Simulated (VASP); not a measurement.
# SrBe (Pm-3m) in VASP: further runs

The runs below take SrBe through single point, relaxation of cell and atoms, with PBE+D4.

Everything below comes from runs of VASP 6.6.1. Logs are shortened: lines on timing, memory, paths and dates and some standing lists are left out, and cuts for length are marked.

### 1 The cell of the first run

The structure is cubic, space group Pm-3m (No. 221). Conventional cell: a = 3.725 Å, b = 3.725 Å, c = 3.725 Å, α = 90.00°, β = 90.00°, γ = 90.00°. Sr (site symmetry m-3m) has 8 Be at 3.23 Å and 6 Sr at 3.72 Å within 4.2 Å. Be (site symmetry m-3m) has 8 Sr at 3.23 Å and 6 Be at 3.72 Å within 4.2 Å.

### 2 Single point, PBE+D4

Contents of INCAR:

```
PREC = Accurate
ENCUT = 520
EDIFF = 1E-6
ISMEAR = 1
SIGMA = 0.2
LREAL = False
LASPH = True
NELM = 60
ALGO = Normal
ISIF = 2
LWAVE = False
LCHARG = False
GGA = PE
IVDW = 13
NBANDS = 13
```

Contents of KPOINTS:

```
Automatic mesh
0
Gamma
  12 12 12
```

Contents of POSCAR:

```
SrBe
1.0
    3.7246385501      0.0000000000      0.0000000000
    0.0000000000      3.7246385501      0.0000000000
    0.0000000000      0.0000000000      3.7246385501
Sr Be
1 1
Direct
    0.5000000000      0.5000000000      0.5000000000
    0.0000000000      0.0000000000      0.0000000000
```

Potentials or basis: VASP PAW PBE potentials, release 64 (Sr_sv, Be).

Command:

```console
$ cat potpaw_PBE.64/Sr_sv/POTCAR potpaw_PBE.64/Be/POTCAR > POTCAR
$ mpirun -np 1 vasp_std > vasp.out
```

OUTCAR:

```text
PREC = Accurate
   ENCUT = 520
   EDIFF = 1E-6
   ISMEAR = 1
   LREAL = False
   LASPH = True
   NELM = 60
   ISIF = 2
   GGA = PE
   IVDW = 13

 ion  position               nearest neighbor table
   1  0.500  0.500  0.500-   2 3.23   2 3.23   2 3.23   2 3.23   2 3.23   2 3.23   2 3.23   2 3.23

   2  0.000  0.000  0.000-   1 3.23   1 3.23   1 3.23   1 3.23   1 3.23   1 3.23   1 3.23   1 3.23

  LATTYP: Found a simple cubic cell.
 ALAT       =     3.7246385501

  Lattice vectors:

 A1 = (   3.7246385501,   0.0000000000,   0.0000000000)
 A2 = (   0.0000000000,   3.7246385501,   0.0000000000)
 A3 = (   0.0000000000,   0.0000000000,   3.7246385501)

Analysis of symmetry for initial positions (statically):
=====================================================================
 Subroutine PRICEL returns:
 Original cell was already a primitive cell.

 Routine SETGRP: Setting up the symmetry group for a
 simple cubic supercell.

 Subroutine GETGRP returns: Found 48 space group operations
 (whereof 48 operations were pure point group operations)
 out of a pool of 48 trial point group operations.

The static configuration has the point symmetry O_h .

Analysis of symmetry for dynamics (positions and initial velocities):
=====================================================================
 Subroutine PRICEL returns:
 Original cell was already a primitive cell.

 Routine SETGRP: Setting up the symmetry group for a
 simple cubic supercell.

 Subroutine GETGRP returns: Found 48 space group operations
 (whereof 48 operations were pure point group operations)
 out of a pool of 48 trial point group operations.

The dynamic configuration has the point symmetry O_h .

 Subroutine INISYM returns: Found 48 space group operations
 (whereof 48 operations are pure point group operations),
 and found     1 'primitive' translations

----------------------------------------------------------------------------------------

                                     Primitive cell

  volume of cell :      51.6717

  direct lattice vectors                    reciprocal lattice vectors
     3.724638550  0.000000000  0.000000000     0.268482428  0.000000000  0.000000000
     0.000000000  3.724638550  0.000000000     0.000000000  0.268482428  0.000000000
     0.000000000  0.000000000  3.724638550     0.000000000  0.000000000  0.268482428

  length of vectors
     3.724638550  3.724638550  3.724638550     0.268482428  0.268482428  0.268482428

  position of ions in fractional coordinates (direct lattice)
     0.500000000  0.500000000  0.500000000
     0.000000000  0.000000000  0.000000000

  ion indices of the primitive-cell ions
   primitive index   ion index
                 1           1
                 2           2

[... 90 lines left out ...]
     AMIX     =   0.40;   BMIX     =  1.00
     AMIX_MAG =   1.60;   BMIX_MAG =  1.00
  volume/ion in A,a.u.               =      25.84       174.35
  Fermi-wavevector in a.u.,A,eV,Ry     =   1.006278  1.901589 13.777184  1.012594
  Thomas-Fermi vector in A             =   2.139010
   LORBIT       =      0    0 simple, 1 ext, 2 COOP (PROOUT), +10 PAW based schemes
   GGA     = PE    functional components
   LHFCALC =     F    Hartree Fock is set to
   AEXX    =    0.0000 exact exchange contribution
   IVDW    =    13    specifies the selected vdW correction
   LEPSILON=     F    determine dielectric tensor
   LRPA    =     F    only Hartree local field effects (RPA)
 non-spin polarized calculation
 Methfessel and Paxton  Order N= 1 SIGMA  =   0.20
  energy-cutoff  :      520.00
  volume of cell :       51.67
 maximum number of plane-waves:      1409
 NGX is ok and might be reduce to    28
   NGX = 13   NGY = 13   NGZ = 13

 number of electron      12.0000000 magnetization

 Free energy of the ion-electron system (eV)
  ---------------------------------------------------
  ext. energy  EPLUGINS =         0.00000000
  ---------------------------------------------------
  free energy    TOTEN  =        -4.28872387 eV

  energy without entropy =       -4.29307640  energy(sigma->0) =       -4.29017471

 E-fermi :   2.4416     XC(G=0):  -8.6885

 val. band max:        2.3442159719   @ k =   0.3333   0.3333   0.2500
 cond. band min:       2.4590522333   @ k =   0.2500   0.0000   0.0000
 fundamental gap:      0.1148362614
 Fermi energy:         2.4416347329

 k-point     1 :       0.0000    0.0000    0.0000
  band No.  band energies     occupation
      1     -32.7581      2.00000
      2     -14.6321      2.00000
      3     -14.6321      2.00000
      4     -14.6321      2.00000
      5      -2.7441      2.00000
      6       3.8044     -0.00000
      7       3.8044     -0.00000
      8       5.9088     -0.00000
      9       5.9088     -0.00000
     10       5.9088     -0.00000
     11       8.6917      0.00000
     12       8.6917      0.00000
     13       8.6917      0.00000
[... 354 lines left out ...]
  band No.  band energies     occupation
      1     -32.7091      2.00000
      2     -14.9848      2.00000
      3     -14.8999      2.00000
      4     -14.5640      2.00000
      5      -0.3136      2.00000
      6       1.7562      2.00001
      7       2.8610     -0.01155
      8       4.8702     -0.00000
      9       5.6121     -0.00000
     10       7.1137      0.00000
     11       8.7814      0.00000
     12       9.2131      0.00000
     13       9.5822      0.00000

 [... further k-points ...]

------------------------ aborting loop because EDIFF is reached ----------------------------------------

  DFT-D4 for vdW energy calculation

  Edisp (eV):   -0.20939

  FORCE on cell =-STRESS in cart. coord.  units (eV):
  Direction    XX          YY          ZZ          XY          YZ          ZX
  --------------------------------------------------------------------------------------
  -------------------------------------------------------------------------------------
  Total       0.02406     0.02406     0.02406    -0.00000     0.00000     0.00000
  in kB       0.74608     0.74608     0.74608    -0.00000     0.00000     0.00000
  external pressure =        0.75 kB  Pullay stress =        0.00 kB

 VOLUME and BASIS-vectors are now :
 -----------------------------------------------------------------------------
  energy-cutoff  :      520.00
  volume of cell :       51.67
      direct lattice vectors                 reciprocal lattice vectors
     3.724638550  0.000000000  0.000000000     0.268482428  0.000000000  0.000000000
     0.000000000  3.724638550  0.000000000     0.000000000  0.268482428  0.000000000
     0.000000000  0.000000000  3.724638550     0.000000000  0.000000000  0.268482428

 POSITION                                       TOTAL-FORCE (eV/Angst)
 -----------------------------------------------------------------------------------
      1.86232      1.86232      1.86232         0.000000      0.000000      0.000000
      0.00000      0.00000      0.00000         0.000000      0.000000      0.000000
 -----------------------------------------------------------------------------------
    total drift:                                0.000000      0.000000      0.000000

  FREE ENERGIE OF THE ION-ELECTRON SYSTEM (eV)
  ---------------------------------------------------
  free  energy   TOTEN  =        -4.4981142749 eV

  energy  without entropy=       -4.5024667983  energy(sigma->0) =       -4.49956512
```

stdout:

```text
POSCAR found type information on POSCAR SrBe
 POSCAR found :  2 types and       2 ions
 scaLAPACK will be used
 LDA part: xc-table for (Slater+PW92), standard interpolation
 POSCAR, INCAR and KPOINTS ok, starting setup
 FFT: planning ... GRIDC
 FFT: planning ... GRID_SOFT
 FFT: planning ... GRID
 WAVECAR not read
 entering main loop
```

It took 31 s on 1 thread of AMD EPYC 7R43 (Zen 3), shared host; peak memory 0.16 GiB.

What came out:

```yaml
Free_energy: -4.4981 eV
Pressure: 0.1 GPa
Band_gap_on_the_k_mesh: zero (band 6 reaches 3.80 eV, above the bottom of band 7 at 1.40 eV)
Dispersion_energy_per_atom: -0.105 eV
```

Levels at points of the mesh, in eV from the Fermi level:
| k point | band 2 | band 3 | band 4 | band 5 | band 6 | band 7 | band 8 | band 9 | band 10 | band 11 |
| --- | --- | --- | --- | --- | --- | --- | --- | --- | --- | --- |
| (0.00, 0.00, 0.00) | -17.07 | -17.07 | -17.07 | -5.19 | 1.36 | 1.36 | 3.47 | 3.47 | 3.47 | 6.25 |
| (0.50, 0.00, 0.00) | -17.51 | -17.03 | -17.03 | -2.65 | -2.29 | 2.16 | 2.16 | 2.31 | 6.63 | 7.24 |
| (0.50, 0.50, 0.00) | -17.43 | -17.43 | -16.99 | -2.64 | 0.15 | 0.15 | 1.42 | 4.34 | 4.34 | 4.58 |
| (0.50, 0.50, 0.50) | -17.37 | -17.37 | -17.37 | -1.04 | -1.04 | -1.04 | 0.23 | 5.81 | 5.81 | 5.81 |

Caveat: pairwise dispersion overbinds metals, which lowers pressure and volume.

[end of part 1 of 2]
